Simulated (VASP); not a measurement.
Calculation: PBEsol GGA, VASP's PBE PAW potentials (set 64) (plane waves; VASP).

A VASP calculation is set up with these files.

POSCAR:
```
MgSe
1.0
  0.0000000000   2.8216934205   2.8216934205
  2.8216934205   0.0000000000   2.8216934205
  2.8216934205   2.8216934205   0.0000000000
Mg Se
1 1
Direct
  0.0000000000   0.0000000000   0.0000000000
  0.2500000000   0.2500000000   0.2500000000
```

KPOINTS:
```
Automatic mesh
0
Gamma
8 8 8
0 0 0
```

**INCAR**
```
! general
SYSTEM  = MgSe
PREC    = Accurate
ENCUT   = 500
LREAL   = .False.   ! projection in real space or not
LASPH   = .True.   ! aspherical one-centre terms

! electronic loop
EDIFF   = 1E-6   ! SCF stop (eV)
NELM    = 100   ! most electronic steps
ALGO    = Normal   ! blocked Davidson
LMAXMIX = 4   ! l cut-off of mixed one-centre charges

! smearing
ISMEAR  = 0   ! Gaussian
SIGMA   = 0.05

! functional
GGA     = PS

! ions
IBRION  = 2   ! conjugate gradients
NSW     = 40
ISIF    = 3   ! ions, shape and volume
EDIFFG  = -0.02   ! ionic stop
PSTRESS = 200   ! kbar

! output
LWAVE   = .False.
LCHARG  = .False.
```

POTCAR, in this order: Mg Se (PBE.64 set). Program: vasp_std.

Energy and stress use the plane-wave basis of the starting cell.

**Question.** Predict the energy per atom (σ→0), volume per atom, band gap (on the k-mesh).

**Answer.** 
```yaml
energy per atom (σ→0): -3.712 eV/atom
band gap (on the k-mesh): 2.93 eV
volume_per_atom: 20.38 Å³/atom
```

**OSZICAR**
```
...
DAV:   7    -0.743392624807E+01   -0.12820E-06   -0.33708E-06   528   0.123E-02
   3 F= -.23347170E+01 E0= -.23347170E+01  d E =-.140090E+00
       N       E                     dE             d eps       ncg     rms          rms(c)
DAV:   1    -0.742346313702E+01    0.10463E-01   -0.22640E-03   480   0.294E-01    0.553E-02
DAV:   2    -0.742337270270E+01    0.90434E-04   -0.19949E-04   472   0.776E-02    0.193E-02
DAV:   3    -0.742335725332E+01    0.15449E-04   -0.78558E-05   512   0.465E-02    0.136E-02
DAV:   4    -0.742335727697E+01   -0.23652E-07   -0.48891E-07   360   0.602E-03
   4 F= -.23347989E+01 E0= -.23347989E+01  d E =-.140172E+00
```

The structure was generated: MgSe was put into the zinc blende type (F-43m), which need not be its known phase. This run relaxes it under an external pressure of 20 GPa. Symmetry was kept, so distortions that lower it aren't found.
